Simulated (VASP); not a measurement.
Computed with PBE GGA, VASP's PBE PAW potentials (set 64) (plane waves; VASP).

Input for VASP

**POSCAR**
```
Li(100) slab
1
    3.4291024914    -0.0000000000     0.0000000000
   -0.0000000000     3.4291024914     0.0000000000
   -0.0000000000     0.0000000000    25.0255703312
Li
6
Direct
  0.5000000000   0.0000000000   0.3287200000
  0.0000000000   0.5000000000   0.3972320000
  0.5000000000   0.0000000000   0.4657440000
  0.0000000000   0.5000000000   0.5342560000
  0.5000000000   0.0000000000   0.6027680000
  0.0000000000   0.5000000000   0.6712800000
```

INCAR:
```
SYSTEM  =  Li(100) slab
PREC  =  Normal; ENCUT  =  450; LREAL  =  F
LASPH  =  T
EDIFF  =  1E-5; NELM  =  100; NELMIN  =  4
ALGO  =  Normal
ISMEAR  =  1; SIGMA  =  0.1
GGA  =  PE
IBRION  =  2; NSW  =  50; ISIF  =  2
EDIFFG  =  -0.03
LWAVE  =  T; LCHARG  =  F
DIPOL  =  0.5 0.5 0.5
LDIPOL  =  T; IDIPOL  =  3
```

### KPOINTS
```
Automatic mesh
0
Gamma
8 8 1
0 0 0
```

POTCAR, in this order: Li_sv (PBE.64 set). Program: vasp_std.

What VASP printed:

### OSZICAR
```
...
DAV:   4    -0.107560635697E+02   -0.75765E-05   -0.41727E-05   479   0.535E-02
   3 F= -.10756064E+02 E0= -.10754674E+02  d E =-.487820E-02
       N       E                     dE             d eps       ncg     rms          rms(c)
DAV:   1    -0.107503880467E+02    0.56679E-02   -0.10855E+01   390   0.329E+01    0.152E-01
DAV:   2    -0.107595541272E+02   -0.91661E-02   -0.95003E-02   410   0.290E+00    0.423E-02
DAV:   3    -0.107604537218E+02   -0.89959E-03   -0.81452E-03   669   0.670E-01    0.318E-02
DAV:   4    -0.107604908602E+02   -0.37138E-04   -0.20490E-04   551   0.122E-01    0.215E-02
DAV:   5    -0.107604941452E+02   -0.32850E-05   -0.39915E-05   424   0.462E-02
   4 F= -.10760494E+02 E0= -.10759683E+02  d E =-.930877E-02
       N       E                     dE             d eps       ncg     rms          rms(c)
DAV:   1    -0.107003808220E+02    0.60110E-01   -0.42386E+01   390   0.658E+01    0.409E-01
DAV:   2    -0.107531922449E+02   -0.52811E-01   -0.55308E-01   426   0.645E+00    0.844E-02
DAV:   3    -0.107591039207E+02   -0.59117E-02   -0.55843E-02   688   0.176E+00    0.108E-01
DAV:   4    -0.107591830175E+02   -0.79097E-04   -0.11698E-03   513   0.277E-01    0.785E-02
DAV:   5    -0.107591128166E+02    0.70201E-04   -0.29104E-04   660   0.126E-01    0.219E-02
DAV:   6    -0.107590999009E+02    0.12916E-04   -0.26359E-04   659   0.130E-01    0.299E-02
DAV:   7    -0.107591205533E+02   -0.20652E-04   -0.52931E-05   439   0.609E-02    0.190E-02
DAV:   8    -0.107591353821E+02   -0.14829E-04   -0.75138E-06   305   0.286E-02    0.540E-03
DAV:   9    -0.107591403863E+02   -0.50042E-05   -0.66147E-06   310   0.263E-02
   5 F= -.10759140E+02 E0= -.10759177E+02  d E =-.795501E-02
       N       E                     dE             d eps       ncg     rms          rms(c)
DAV:   1    -0.107449550698E+02    0.14180E-01   -0.15200E+01   390   0.393E+01    0.148E-01
DAV:   2    -0.107598409311E+02   -0.14886E-01   -0.15422E-01   425   0.361E+00    0.525E-02
DAV:   3    -0.107615450575E+02   -0.17041E-02   -0.16410E-02   701   0.912E-01    0.637E-02
DAV:   4    -0.107615729487E+02   -0.27891E-04   -0.31268E-04   556   0.149E-01    0.519E-02
DAV:   5    -0.107615580597E+02    0.14889E-04   -0.29904E-04   730   0.138E-01    0.245E-02
DAV:   6    -0.107615640614E+02   -0.60017E-05   -0.45253E-05   474   0.571E-02
   6 F= -.10761564E+02 E0= -.10761180E+02  d E =-.103787E-01
       N       E                     dE             d eps       ncg     rms          rms(c)
DAV:   1    -0.107604356521E+02    0.11224E-02   -0.33935E+00   390   0.198E+01    0.847E-02
DAV:   2    -0.107639259046E+02   -0.34903E-02   -0.36472E-02   445   0.188E+00    0.282E-02
DAV:   3    -0.107641726400E+02   -0.24674E-03   -0.25302E-03   693   0.404E-01    0.197E-02
DAV:   4    -0.107641804926E+02   -0.78526E-05   -0.98158E-05   538   0.771E-02
   7 F= -.10764180E+02 E0= -.10764189E+02  d E =-.261643E-02
       N       E                     dE             d eps       ncg     rms          rms(c)
DAV:   1    -0.107246430615E+02    0.39530E-01   -0.30074E+01   390   0.590E+01    0.335E-01
DAV:   2    -0.107646231330E+02   -0.39980E-01   -0.41724E-01   428   0.602E+00    0.709E-02
DAV:   3    -0.107692484992E+02   -0.46254E-02   -0.44618E-02   663   0.167E+00    0.103E-01
DAV:   4    -0.107692624192E+02   -0.13920E-04   -0.94761E-04   487   0.287E-01    0.797E-02
DAV:   5    -0.107691874059E+02    0.75013E-04   -0.16503E-04   617   0.109E-01    0.240E-02
DAV:   6    -0.107691850107E+02    0.23952E-05   -0.23725E-04   684   0.116E-01    0.273E-02
DAV:   7    -0.107691976168E+02   -0.12606E-04   -0.58863E-05   359   0.635E-02    0.522E-03
DAV:   8    -0.107692005944E+02   -0.29776E-05   -0.11096E-05   290   0.330E-02
   8 F= -.10769201E+02 E0= -.10769600E+02  d E =-.763653E-02
       N       E                     dE             d eps       ncg     rms          rms(c)
DAV:   1    -0.104618853145E+02    0.30731E+00   -0.11440E+02   390   0.116E+02    0.104E+00
DAV:   2    -0.107355948014E+02   -0.27371E+00   -0.29265E+00   500   0.139E+01    0.179E-01
DAV:   3    -0.107674546219E+02   -0.31860E-01   -0.30564E-01   692   0.439E+00    0.315E-01
DAV:   4    -0.107671368585E+02    0.31776E-03   -0.48446E-03   508   0.611E-01    0.262E-01
DAV:   5    -0.107654653509E+02    0.16715E-02   -0.50876E-03   691   0.475E-01    0.100E-01
DAV:   6    -0.107654637621E+02    0.15889E-05   -0.93342E-04   597   0.230E-01    0.990E-02
DAV:   7    -0.107654891475E+02   -0.25385E-04   -0.44726E-05   452   0.563E-02    0.635E-02
DAV:   8    -0.107655983019E+02   -0.10915E-03   -0.29422E-04   655   0.116E-01    0.370E-02
DAV:   9    -0.107655915121E+02    0.67897E-05   -0.30966E-05   397   0.472E-02
   9 F= -.10765592E+02 E0= -.10765186E+02  d E =-.402745E-02
       N       E                     dE             d eps       ncg     rms          rms(c)
DAV:   1    -0.106719119880E+02    0.93686E-01   -0.54089E+01   390   0.793E+01    0.441E-01
DAV:   2    -0.107583616270E+02   -0.86450E-01   -0.91028E-01   454   0.885E+00    0.104E-01
DAV:   3    -0.107698671409E+02   -0.11506E-01   -0.11222E-01   664   0.260E+00    0.177E-01
DAV:   4    -0.107701387492E+02   -0.27161E-03   -0.21997E-03   540   0.401E-01    0.142E-01
DAV:   5    -0.107697110749E+02    0.42767E-03   -0.24853E-03   668   0.336E-01    0.108E-01
DAV:   6    -0.107697399776E+02   -0.28903E-04   -0.34888E-04   510   0.205E-01    0.499E-02
DAV:   7    -0.107697634833E+02   -0.23506E-04   -0.69293E-05   550   0.744E-02    0.279E-02
DAV:   8    -0.107697997572E+02   -0.36274E-04   -0.11035E-04   613   0.955E-02    0.248E-02
DAV:   9    -0.107697980465E+02    0.17107E-05   -0.20073E-05   325   0.497E-02
  10 F= -.10769798E+02 E0= -.10769942E+02  d E =-.823399E-02
       N       E                     dE             d eps       ncg     rms          rms(c)
DAV:   1    -0.107557565852E+02    0.14043E-01   -0.13282E+01   390   0.406E+01    0.167E-01
DAV:   2    -0.107717757376E+02   -0.16019E-01   -0.17201E-01   405   0.414E+00    0.504E-02
DAV:   3    -0.107734319238E+02   -0.16562E-02   -0.16357E-02   715   0.103E+00    0.431E-02
DAV:   4    -0.107734495196E+02   -0.17596E-04   -0.36541E-04   538   0.134E-01    0.323E-02
DAV:   5    -0.107734595277E+02   -0.10008E-04   -0.57922E-05   537   0.770E-02    0.560E-03
DAV:   6    -0.107734639426E+02   -0.44149E-05   -0.31942E-05   392   0.463E-02
  11 F= -.10773464E+02 E0= -.10773382E+02  d E =-.366590E-02
       N       E                     dE             d eps       ncg     rms          rms(c)
DAV:   1    -0.107614383791E+02    0.12021E-01   -0.10932E+01   390   0.374E+01    0.148E-01
DAV:   2    -0.107741747181E+02   -0.12736E-01   -0.13827E-01   405   0.373E+00    0.462E-02
DAV:   3    -0.107754818631E+02   -0.13071E-02   -0.12903E-02   715   0.907E-01    0.362E-02
DAV:   4    -0.107755090651E+02   -0.27202E-04   -0.30743E-04   520   0.128E-01    0.268E-02
DAV:   5    -0.107755146695E+02   -0.56044E-05   -0.40784E-05   431   0.750E-02
  12 F= -.10775515E+02 E0= -.10775304E+02  d E =-.571662E-02
       N       E                     dE             d eps       ncg     rms          rms(c)
DAV:   1    -0.107037301741E+02    0.71779E-01   -0.43089E+01   390   0.737E+01    0.411E-01
DAV:   2    -0.107683165573E+02   -0.64586E-01   -0.71140E-01   453   0.805E+00    0.725E-02
DAV:   3    -0.107762083466E+02   -0.78918E-02   -0.78297E-02   672   0.228E+00    0.118E-01
DAV:   4    -0.107762989626E+02   -0.90616E-04   -0.15805E-03   539   0.319E-01    0.981E-02
DAV:   5    -0.107761193836E+02    0.17958E-03   -0.33142E-04   723   0.177E-01    0.207E-02
DAV:   6    -0.107761379071E+02   -0.18524E-04   -0.22350E-04   628   0.118E-01    0.299E-02
DAV:   7    -0.107761361616E+02    0.17455E-05   -0.55596E-05   430   0.641E-02
  13 F= -.10776136E+02 E0= -.10775863E+02  d E =-.633812E-02
```

File OUTCAR:
```
------------------------ aborting loop because EDIFF is reached ----------------------------------------
  FORCE on cell =-STRESS in cart. coord.  units (eV):
  Direction    XX          YY          ZZ          XY          YZ          ZX
  --------------------------------------------------------------------------------------
  Total       -2.0414667     -2.0414667     -1.0524895      0.0000000      0.0000000      0.0000000
  in kB      -11.1149618    -11.1149618     -5.7303805      0.0000000      0.0000000      0.0000000
  external PRESSURE =      -9.3201013 kB  Pullay stress =       0.0000000 kB
  volume of cell :      294.27
      direct lattice vectors                 reciprocal lattice vectors
     3.429102491  0.000000000  0.000000000     0.291621496  0.000000000  0.000000000
     0.000000000  3.429102491  0.000000000     0.000000000  0.291621496  0.000000000
     0.000000000  0.000000000 25.025570331     0.000000000  0.000000000  0.039959129
 POSITION                                       TOTAL-FORCE (eV/Angst)
 -----------------------------------------------------------------------------------
      1.71455      0.00000      7.96981         0.000000     -0.000000     -0.003007
      0.00000      1.71455      9.81636         0.000000      0.000000      0.028410
      1.71455      3.42910     11.63355         0.000000      0.000000     -0.029744
      0.00000      1.71455     13.39202         0.000000     -0.000000      0.029744
      1.71455      3.42910     15.20921         0.000000     -0.000000     -0.028410
      0.00000      1.71455     17.05576         0.000000     -0.000000      0.003007
 -----------------------------------------------------------------------------------
    total drift:                                0.000000      0.000000      0.000000
  FREE ENERGIE OF THE ION-ELECTRON SYSTEM (eV)
  ---------------------------------------------------
  free  energy   TOTEN  =       -10.7761361616 eV

  energy  without entropy=      -10.7753164443  energy(sigma->0) =      -10.77586292

 reached required accuracy - stopping structural energy minimisation
```
(Selected blocks of OUTCAR.)

CONTCAR:
```
Li(100) slab
   1.00000000000000
     3.4291024914000001    0.0000000000000000    0.0000000000000000
     0.0000000000000000    3.4291024914000001    0.0000000000000000
     0.0000000000000000    0.0000000000000000   25.0255703312000009
  Li
     6
Direct
     0.5000000000000000    0.0000000000000000    0.3184667807575343
     0.0000000000000000    0.5000000000000000    0.3922533152151191
     0.5000000000000000    1.0000000000000000    0.4648663759173223
     0.0000000000000000    0.5000000000000000    0.5351336240826777
     0.5000000000000000    1.0000000000000000    0.6077466847848808
     0.0000000000000000    0.5000000000000000    0.6815332192424657
```

At this cut-off the stress carries a Pulay error, which pulls relaxed volumes low.

The cell is a thin slab with vacuum, built from Li (bcc): (100) face.
